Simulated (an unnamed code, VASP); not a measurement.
# Cross-check of Ta27Cu52N27 (Cu(111) on TaN(111), film 6.3 A thick, Ta-terminated TaN) between VASP and the unnamed code

One calculation is typed for both programs; each brings its own data sets. How far apart do they land? The cell is taken from a series of runs on this material, whose earlier steps may have relaxed, scaled, displaced or heated it; both programs get it as it stands.

Method: plane waves, with VASP 6.6.1 beside it; PBE, in the unnamed code.

**1. Set-up**

The cell holds 106 atoms: 27 N, 27 Ta and 52 Cu. Cell: a = 9.376 Å, b = 9.376 Å, c = 28.876 Å, α = 90.0°, β = 90.0°, γ = 120.0°. It derives from TaN. As first built, before any earlier steps moved the atoms or strained the cell (in the runner's words): Cu(111) slab, 4 repeats (6.3 A between outer planes), strained in the plane by up to 1.2 % to a cell of 76 A^2 of TaN(111) (3 repeats), Ta-terminated TaN;, lowest layers held; starting gap 2.2 A. Of 4 lateral registries the lowest after a short relaxation was kept. Relaxed with the MACE-MP-0b2 potential. Lattice constants are starting values near those of PBE. Vacuum lies along c.

**2. The unnamed code: single point, PBE**

The unnamed code runs on its default PAW (the set named soft_2) files.

With cell and atoms fixed, the geometry can't cause a difference; cores, projectors, grids and the points listed under the comparison can.

The input, input.yaml:

```yaml
crystal:
  lattice:
    - [9.37624, 0.0, 0.0]
    - [-4.68812, 8.12006, 0.0]
    - [0.0, 0.0, 28.87573]
  atoms:
    - { symbol: "N", position: [0.66739, 0.00123, 0.24173] }
    - { symbol: Ta, position: [0.55652, 0.11008, 0.28551] }
    - { symbol: "N", position: [0.4438, 0.2237, 0.33102] }
    - { symbol: Ta, position: [0.67422, 0.99799, 0.37748] }
    - { symbol: "N", position: [0.56346, 0.11746, 0.41829] }
    - { symbol: Ta, position: [0.44643, 0.21984, 0.46112] }
    - { symbol: "N", position: [0.33493, 0.00011, 0.24174] }
    - { symbol: Ta, position: [0.22254, 0.1115, 0.28577] }
    - { symbol: "N", position: [0.10642, 0.21127, 0.33174] }
    - { symbol: Ta, position: [0.33215, 0.99212, 0.38201] }
    - { symbol: "N", position: [0.22602, 0.11663, 0.41845] }
    - { symbol: Ta, position: [0.12014, 0.21803, 0.46402] }
    - { symbol: "N", position: [0.00558, 0.00225, 0.24223] }
    - { symbol: Ta, position: [0.88918, 0.10829, 0.28696] }
    - { symbol: "N", position: [0.77489, 0.2222, 0.3307] }
    - { symbol: Ta, position: [0.99475, 0.99386, 0.3778] }
    - { symbol: "N", position: [0.90157, 0.1249, 0.4222] }
    - { symbol: Ta, position: [0.77256, 0.21419, 0.46328] }
    - { symbol: "N", position: [0.66523, 0.33378, 0.24141] }
    - { symbol: Ta, position: [0.55737, 0.4457, 0.28681] }
    - { symbol: "N", position: [0.45016, 0.55642, 0.33084] }
    - { symbol: Ta, position: [0.67949, 0.34433, 0.37748] }
    - { symbol: "N", position: [0.54866, 0.44007, 0.4184] }
    - { symbol: Ta, position: [0.44723, 0.55054, 0.46312] }
    - { symbol: "N", position: [0.33621, 0.3332, 0.24297] }
    - { symbol: Ta, position: [0.22115, 0.44221, 0.2869] }
    - { symbol: "N", position: [0.11268, 0.5547, 0.33003] }
    - { symbol: Ta, position: [0.3256, 0.34149, 0.37526] }
    - { symbol: "N", position: [0.2136, 0.4423, 0.42566] }
    - { symbol: Ta, position: [0.11879, 0.56221, 0.46963] }
    - { symbol: "N", position: [0.00034, 0.3338, 0.24256] }
    - { symbol: Ta, position: [0.88927, 0.4468, 0.28697] }
    - { symbol: "N", position: [0.77651, 0.55513, 0.33014] }
    - { symbol: Ta, position: [0.00448, 0.33678, 0.37546] }
    - { symbol: "N", position: [0.90174, 0.44196, 0.42537] }
    - { symbol: Ta, position: [0.77081, 0.54503, 0.46136] }
    - { symbol: "N", position: [0.66654, 0.66607, 0.24383] }
    - { symbol: Ta, position: [0.55439, 0.77363, 0.28631] }
    - { symbol: "N", position: [0.4445, 0.88985, 0.334] }
    - { symbol: Ta, position: [0.67228, 0.66942, 0.37618] }
    - { symbol: "N", position: [0.5457, 0.76946, 0.42051] }
    - { symbol: Ta, position: [0.44546, 0.89248, 0.46092] }
    - { symbol: "N", position: [0.33603, 0.66919, 0.24195] }
    - { symbol: Ta, position: [0.21931, 0.78034, 0.28632] }
    - { symbol: "N", position: [0.11722, 0.89009, 0.33403] }
    - { symbol: Ta, position: [0.32588, 0.65256, 0.37657] }
    - { symbol: "N", position: [0.21385, 0.76286, 0.42201] }
    - { symbol: Ta, position: [0.11513, 0.89403, 0.4618] }
    - { symbol: "N", position: [0.99949, 0.66548, 0.24236] }
    - { symbol: Ta, position: [0.892, 0.78123, 0.28768] }
    - { symbol: "N", position: [0.77828, 0.88941, 0.33044] }
    - { symbol: Ta, position: [0.99429, 0.65209, 0.37587] }
    - { symbol: "N", position: [0.89441, 0.76757, 0.42235] }
    - { symbol: Ta, position: [0.7783, 0.88794, 0.45668] }
    - { symbol: Cu, position: [0.97937, 0.2416, 0.53135] }
    - { symbol: Cu, position: [0.83788, 0.18607, 0.60579] }
    - { symbol: Cu, position: [0.97617, 0.36398, 0.68054] }
    - { symbol: Cu, position: [0.03024, 0.23596, 0.74982] }
    - { symbol: Cu, position: [0.10699, 0.54273, 0.54866] }
    - { symbol: Cu, position: [0.92553, 0.49998, 0.61204] }
    - { symbol: Cu, position: [0.05825, 0.67816, 0.68018] }
    - { symbol: Cu, position: [0.10815, 0.54609, 0.75071] }
    - { symbol: Cu, position: [0.24077, 0.854, 0.53278] }
    - { symbol: Cu, position: [0.01734, 0.81543, 0.60489] }
    - { symbol: Cu, position: [0.13507, 0.98493, 0.67758] }
    - { symbol: Cu, position: [0.18517, 0.85496, 0.75038] }
    - { symbol: Cu, position: [0.26003, 0.13616, 0.53084] }
    - { symbol: Cu, position: [0.08107, 0.11508, 0.603] }
    - { symbol: Cu, position: [0.212, 0.2866, 0.68003] }
    - { symbol: Cu, position: [0.26145, 0.15977, 0.75094] }
    - { symbol: Cu, position: [0.28636, 0.41651, 0.53424] }
    - { symbol: Cu, position: [0.15407, 0.40829, 0.61223] }
    - { symbol: Cu, position: [0.29032, 0.59623, 0.68008] }
    - { symbol: Cu, position: [0.33987, 0.46872, 0.75035] }
    - { symbol: Cu, position: [0.41395, 0.72491, 0.53013] }
    - { symbol: Cu, position: [0.24482, 0.72852, 0.61122] }
    - { symbol: Cu, position: [0.36677, 0.90776, 0.67963] }
    - { symbol: Cu, position: [0.41784, 0.778, 0.74962] }
    - { symbol: Cu, position: [0.52067, 0.10841, 0.53039] }
    - { symbol: Cu, position: [0.31938, 0.03471, 0.6062] }
    - { symbol: Cu, position: [0.44083, 0.21177, 0.6796] }
    - { symbol: Cu, position: [0.49338, 0.08487, 0.75081] }
    - { symbol: Cu, position: [0.54838, 0.40044, 0.53061] }
    - { symbol: Cu, position: [0.38691, 0.3341, 0.60636] }
    - { symbol: Cu, position: [0.5201, 0.5186, 0.67739] }
    - { symbol: Cu, position: [0.56806, 0.3919, 0.75071] }
    - { symbol: Cu, position: [0.67078, 0.69964, 0.52735] }
    - { symbol: Cu, position: [0.46889, 0.6365, 0.60469] }
    - { symbol: Cu, position: [0.59522, 0.82704, 0.67533] }
    - { symbol: Cu, position: [0.64686, 0.70046, 0.74757] }
    - { symbol: Cu, position: [0.69992, 0.98863, 0.52793] }
    - { symbol: Cu, position: [0.53894, 0.94913, 0.60269] }
    - { symbol: Cu, position: [0.66783, 0.13334, 0.6778] }
    - { symbol: Cu, position: [0.72372, 0.00658, 0.74778] }
    - { symbol: Cu, position: [0.79903, 0.37123, 0.5342] }
    - { symbol: Cu, position: [0.61739, 0.26725, 0.60633] }
    - { symbol: Cu, position: [0.74495, 0.442, 0.67976] }
    - { symbol: Cu, position: [0.79852, 0.31383, 0.75046] }
    - { symbol: Cu, position: [0.93578, 0.6756, 0.52977] }
    - { symbol: Cu, position: [0.706, 0.57427, 0.60249] }
    - { symbol: Cu, position: [0.8267, 0.75157, 0.67541] }
    - { symbol: Cu, position: [0.87579, 0.62342, 0.74953] }
    - { symbol: Cu, position: [0.96018, 0.95677, 0.52789] }
    - { symbol: Cu, position: [0.77529, 0.87981, 0.60195] }
    - { symbol: Cu, position: [0.90223, 0.05896, 0.67566] }
    - { symbol: Cu, position: [0.9531, 0.92993, 0.74776] }
kpoints:
  mp_grid: { grid: [2, 2, 1] }
hamiltonian:
  xc: pbe
scf:
  occupations: { method: fermi_dirac, width: 0.1 }
output:
  forces: true
  eigenvalues: true
```

The run is started by

```sh
dft run input.yaml --threads 6 --pin off --max-ram 102400MiB --backend cuda --events-out ev --progress --plain --runs-dir out
```

Numbers of over 12 decimals in the logs are rounded to 6 here.

Output:

```text
Engine: dft, x86_64-unknown-linux-gnu
Pseudopotentials: kind: paw
Pseudopotential: N, paw, valence charge 5, recommended cutoff 420 eV (normal), N.paw
Pseudopotential: Ta, paw, valence charge 13, recommended cutoff 420 eV (normal), Ta.paw
Pseudopotential: Cu, paw, valence charge 19, recommended cutoff 420 eV (normal), Cu.paw
Functional definition: PBE
  parameter kappa = 0.804
  parameter beta = 0.066725
  exchange = pbe_x(kappa = kappa, mu = beta*pi^2/3)
  correlation = pbe_c(beta = beta)
GPU FFT provider: cuFFT
GPU libraries: cuBLAS 13.8.2, cuFFT 12.4.0, cuSOLVER 12.3.4
Crystal: 106 atoms, lattice volume = 2198.472 Å³
Basis set: ecut = 420 eV, 43057 PW (Γ), exchange–correlation on 128×128×400 points (8 copies of the dense FFT grid, shifted against one another)
Bands: 885, of which v1, the nominal top of the filled ones, is band 737 counted from 1 (736 counted from 0)
Symmetry: 1 space group operations
Space group: P1 (ITA 1), of the structure as read, at distance tolerance 1.3e-4 Å
k-points: 4
Non-local potential: N, projectors of the file, l = 0: 2, l = 1: 2, l = 2: 1
Non-local potential: Ta, projectors of the file, l = 0: 3, l = 1: 2, l = 2: 2, l = 3: 1
Non-local potential: Cu, projectors of the file, l = 0: 3, l = 1: 2, l = 2: 3, l = 3: 1
PAW form: soft (Blöchl's): semilocal exchange-correlation on the pseudo side does not see the compensation charge
PAW one-centre angular grid: N, 110 points (default); XC on 64 Gauss nodes
PAW one-centre angular grid: Ta, 590 points (default); XC on 64 Gauss nodes
PAW one-centre angular grid: Cu, 590 points (default); XC on 64 Gauss nodes
Initial density: superposition of atomic densities (neutral atoms: chi_scale 0, normalization atom), corrected by the library's trained network
Initial wavefunctions: pseudopotential atomic-orbital guess
GPU buffer pool allocated for 819200 grid points (all kernels)
GPU transforms: local potential and band sums: pruned to the plane-wave sphere, on 64×64×200
Functional: x = pbe(κ = 0.804, μ = 0.219515), c = pbe(β = 0.066725)
SCF iter   1: F=—  HF=-623073.199119 eV  |F-HF|=—  |Δ(HF+E_count)|=         —  Δρ=1.18e-2  dr2=9.40e1  ethr=1.77e-3  ⟨swp⟩=7.0  Hψ=15172  notcnv=0  defer=182
preconditioner: auto → LDOS  [metal: Δε(μ)=0.027 eV  Ē_g=7.115 eV  σ=0.100 eV  W_gap=0.07  n_scr=622 (ndim 8)  ℏωp=23.0 eV  f_vac=0.408  D(μ)=41.53/eV (n_scr^D=226)  β→1.0]
SCF iter   2: F=—  HF=-623071.655308 eV  |F-HF|=—  |Δ(HF+E_count)|=    1.54e0  Δρ=5.17e-3  dr2=1.64e0  ethr=1.77e-3  ⟨swp⟩=1.2  Hψ=4100  notcnv=0  defer=241
SCF iter   3: F=—  HF=-623071.919933 eV  |F-HF|=—  |Δ(HF+E_count)|=   2.65e-1  Δρ=9.71e-3  dr2=1.51e0  ethr=1.11e-4  ⟨swp⟩=2.2  Hψ=6546  notcnv=0  defer=270
SCF iter   4: F=—  HF=-623071.763352 eV  |F-HF|=—  |Δ(HF+E_count)|=   1.57e-1  Δρ=6.39e-3  dr2=6.06e-1  ethr=1.02e-4  ⟨swp⟩=3.0  Hψ=7252  notcnv=0  defer=270
SCF iter   5: F=—  HF=-623071.630255 eV  |F-HF|=—  |Δ(HF+E_count)|=   1.33e-1  Δρ=1.21e-3  dr2=2.11e-2  ethr=4.11e-5  ⟨swp⟩=2.2  Hψ=5656  notcnv=0  defer=238
SCF iter   6: F=—  HF=-623071.636502 eV  |F-HF|=—  |Δ(HF+E_count)|=   6.25e-3  Δρ=3.49e-4  dr2=2.08e-3  ethr=1.43e-6  ⟨swp⟩=3.0  Hψ=7061  notcnv=0  defer=238
SCF iter   7: F=—  HF=-623071.625407 eV  |F-HF|=—  |Δ(HF+E_count)|=   1.11e-2  Δρ=7.79e-5  dr2=1.00e-4  ethr=1.41e-7  ⟨swp⟩=2.2  Hψ=4678  notcnv=0  defer=238
SCF iter   8: F=—  HF=-623071.641854 eV  |F-HF|=—  |Δ(HF+E_count)|=   1.64e-2  Δρ=7.69e-5  dr2=9.53e-5  ethr=6.81e-9  ⟨swp⟩=3.0  Hψ=7595  notcnv=0  defer=238
SCF iter   9: F=—  HF=-623071.641828 eV  |F-HF|=—  |Δ(HF+E_count)|=   2.67e-5  Δρ=3.16e-5  dr2=1.89e-5  ethr=6.46e-9  ⟨swp⟩=2.0  Hψ=4772  notcnv=0  defer=238
SCF iter  10: F=—  HF=-623071.641829 eV  |F-HF|=—  |Δ(HF+E_count)|=   1.52e-6  Δρ=8.59e-6  dr2=1.43e-6  ethr=1.28e-9  ⟨swp⟩=2.0  Hψ=4559  notcnv=0  defer=238
SCF iter  11: F=—  HF=-623071.641830 eV  |F-HF|=—  |Δ(HF+E_count)|=   7.01e-7  Δρ=3.64e-6  dr2=3.06e-7  ethr=9.68e-11  ⟨swp⟩=2.2  Hψ=5980  notcnv=0  defer=238
SCF iter  12: F=—  HF=-623071.641831 eV  |F-HF|=—  |Δ(HF+E_count)|=   1.52e-6  Δρ=2.48e-6  dr2=1.25e-7  ethr=6.78e-12  ⟨swp⟩=16.2  Hψ=18314  notcnv=0
SCF iter  13: F=-623071.641832 eV  HF=-623071.641832 eV  |F-HF|=1.20e-7  |Δ(HF+E_count)|=   4.36e-7  Δρ=7.96e-7  dr2=1.81e-8  ethr=6.78e-12  ⟨swp⟩=6.2  Hψ=10777  notcnv=0
SCF 1 converged in 13 iterations: F = -623071.641832 eV  dr2 = 1.81e-8
  greatest PAW one-centre occupation: 1.000 electrons in one spin orbital (limit 2), on the Cu atom at site 61 (counted from 0), in its partial waves of l = 0
SCF converged after 13 iterations
Free energy (F): -623071.641832 eV
Harris-Foulkes:  -623071.641832 eV  (|F-HF|=1.20e-7)
Internal energy: -623070.420329 eV  (E = F + TS)
E sigma→0 (E₀):  -623071.031081 eV
Entropy (-TS):   -1.221503 eV (-11.524 meV/atom)
Fermi energy:    7.490141 eV
--- Per-component energies (eV) ---
  E_band       = -35502.694688
[...]
k-point 3: bands = [... 733 lower, 7.2265, 7.2627, 7.3785, 7.4105, 7.4687, 7.4936, 7.5699, 7.6078, ... 144 higher]
```

Wall time 11 s (1 × NVIDIA H100 80GB HBM3 with 6 threads of AMD EPYC 7R13 (Zen 3), shared host); peak memory 1.6 GiB.

**3. VASP: single point, PBE**

The same cell, functional, mesh and smearing now go to VASP, with its own data sets.

Lines of VASP's logs that name or quote its potential files are left out.

The input, INCAR:

```
SYSTEM = Ta27Cu52N27
PREC = Accurate
ENCUT = 520
EDIFF = 1E-06
NELM = 120
ISMEAR = -1
SIGMA = 0.1
LREAL = Auto
ALGO = Normal
GGA = PE
NBANDS = 582
LASPH = .TRUE.
LORBIT = 11
LWAVE = .FALSE.
LCHARG = .FALSE.
ISIF = 2
GGA_COMPAT = .FALSE.
```

The input, POSCAR:

```
Ta27Cu52N27
1.0
    9.3762400000      0.0000000000      0.0000000000
   -4.6881200000      8.1200600000      0.0000000000
    0.0000000000      0.0000000000     28.8757300000
N Ta Cu
27 27 52
Direct
    0.6673900000      0.0012300000      0.2417300000
    0.4438000000      0.2237000000      0.3310200000
    0.5634600000      0.1174600000      0.4182900000
    0.3349300000      0.0001100000      0.2417400000
    0.1064200000      0.2112700000      0.3317400000
    0.2260200000      0.1166300000      0.4184500000
    0.0055800000      0.0022500000      0.2422300000
    0.7748900000      0.2222000000      0.3307000000
    0.9015700000      0.1249000000      0.4222000000
    0.6652300000      0.3337800000      0.2414100000
    0.4501600000      0.5564200000      0.3308400000
    0.5486600000      0.4400700000      0.4184000000
    0.3362100000      0.3332000000      0.2429700000
    0.1126800000      0.5547000000      0.3300300000
    0.2136000000      0.4423000000      0.4256600000
    0.0003400000      0.3338000000      0.2425600000
    0.7765100000      0.5551300000      0.3301400000
    0.9017400000      0.4419600000      0.4253700000
    0.6665400000      0.6660700000      0.2438300000
    0.4445000000      0.8898500000      0.3340000000
    0.5457000000      0.7694600000      0.4205100000
    0.3360300000      0.6691900000      0.2419500000
    0.1172200000      0.8900900000      0.3340300000
    0.2138500000      0.7628600000      0.4220100000
    0.9994900000      0.6654800000      0.2423600000
    0.7782800000      0.8894100000      0.3304400000
    0.8944100000      0.7675700000      0.4223500000
    0.5565200000      0.1100800000      0.2855100000
    0.6742200000      0.9979900000      0.3774800000
    0.4464300000      0.2198400000      0.4611200000
[... 70 atom lines left out ...]
    0.8267000000      0.7515700000      0.6754100000
    0.8757900000      0.6234200000      0.7495300000
    0.9601800000      0.9567700000      0.5278900000
    0.7752900000      0.8798100000      0.6019500000
    0.9022300000      0.0589600000      0.6756600000
    0.9531000000      0.9299300000      0.7477600000
```

The input, KPOINTS:

```
Automatic mesh
0
Gamma
2 2 1
0 0 0
```

The projector-augmented-wave data sets are N, Ta_pv and Cu (PBE family, release 64).

The run is started by

```sh
export OMP_NUM_THREADS=4
mpirun -np 1 vasp_std
```

Output:

```text
[banner, memory and clock lines left out]
running    1 mpi-ranks, on    1 nodes
[...]
Offloading initialized ...    1 GPUs detected
[...]
LDA part: xc-table for (Slater+PW92), standard interpolation
 POSCAR, INCAR and KPOINTS ok, starting setup
[...]
entering main loop
       N       E                     dE             d eps       ncg     rms          rms(c)
DAV:   1     0.137135990486E+05    0.13714E+05   -0.44567E+05  4720   0.218E+03
DAV:   2     0.237011469267E+04   -0.11343E+05   -0.10892E+05  4656   0.618E+02
DAV:   3    -0.265490191995E+03   -0.26356E+04   -0.24332E+04  5240   0.300E+02
DAV:   4    -0.844332551659E+03   -0.57884E+03   -0.53238E+03  7368   0.134E+02
[...]
DAV:  49    -0.762252653943E+03   -0.20649E-05   -0.21545E-07  2896   0.228E-03    0.920E-04
DAV:  50    -0.762252655847E+03   -0.19046E-05   -0.37991E-07  2592   0.178E-03    0.994E-04
DAV:  51    -0.762252656791E+03   -0.94331E-06   -0.20083E-07  2560   0.189E-03
   1 F= -.76225266E+03 E0= -.76164451E+03  d E =-.121630E+01
```

Parts of OUTCAR (step 3):

```text
  FREE ENERGIE OF THE ION-ELECTRON SYSTEM (eV)
  ---------------------------------------------------
  free  energy   TOTEN  =      -762.2526567905 eV

  energy  without entropy=     -761.0363559039  energy(sigma->0) =     -761.64450635
```

This run has no spin polarisation, so a moment on Cu, if there is one, isn't seen.

**4. Comparison**

Known differences besides the potentials themselves: the data sets hold 1474 valence electrons in the unnamed code (on its default PAW (the set named soft_2) files) and 1004 in VASP; the cutoff is 420 eV in the unnamed code and 520 eV in VASP (PREC = Accurate, projectors in real space). Total energies have different zeros and are not compared.

Forces on 10 of the 106 atoms, those with the largest forces and the largest differences (eV/Å; atoms numbered as in POSCAR):

```tsv
atom	unnamed code x, y, z	VASP x, y, z
N4	0.013, -0.049, 5.205	0.014, -0.048, 5.157
N7	0.055, -0.150, 4.804	0.055, -0.150, 4.754
N10	-0.047, -0.385, 5.175	-0.048, -0.389, 5.127
N19	-0.121, 0.170, 4.392	-0.120, 0.171, 4.339
N25	0.263, 0.368, 4.791	0.265, 0.368, 4.741
Ta28	0.445, 0.222, -5.847	0.444, 0.219, -5.848
Ta31	-0.459, 0.455, -5.484	-0.458, 0.452, -5.483
Ta37	0.162, 0.191, -5.509	0.166, 0.190, -5.509
Ta46	-0.159, -0.410, -5.300	-0.164, -0.410, -5.297
Ta49	0.368, -1.044, -5.241	0.367, -1.044, -5.241
```

The forces differ by 10 meV/Å r.m.s., which is 0.8 % of the r.m.s. force of 1.256 eV/Å (both taken over all components). Where the cell holds vacuum, a pressure given here is an average over it and none of the material.

**5. Outcome**

* r.m.s. force difference (single point, PBE): 0.82 % of the r.m.s. force

In words: The r.m.s. force difference is 0.82 % of the r.m.s. force (single point, PBE), within the 3 % picked in this series as the mark of a large difference. The data sets hold unlike numbers of valence electrons (1474 in the unnamed code and 1004 in VASP), so part of the differences may come from the potentials. Such differences can come from data sets, numerical settings and the points named under the comparisons, not from the functional's error against experiment.

[Lines on the potential files, build, host, timing and source positions are cut from VASP's logs without a mark.]

[Logs are printed without paths, hosts, clocks, repeated set-up lines and the standing remarks that a program may print on its own settings, such as how far it seeks lower states.]

[Hosts, paths, dates, database ids (printed as entryN), source tags and the programs' standing remarks are cut or masked in the printed files.]

[VASP runs that did not converge can be left out without a line of their own.]
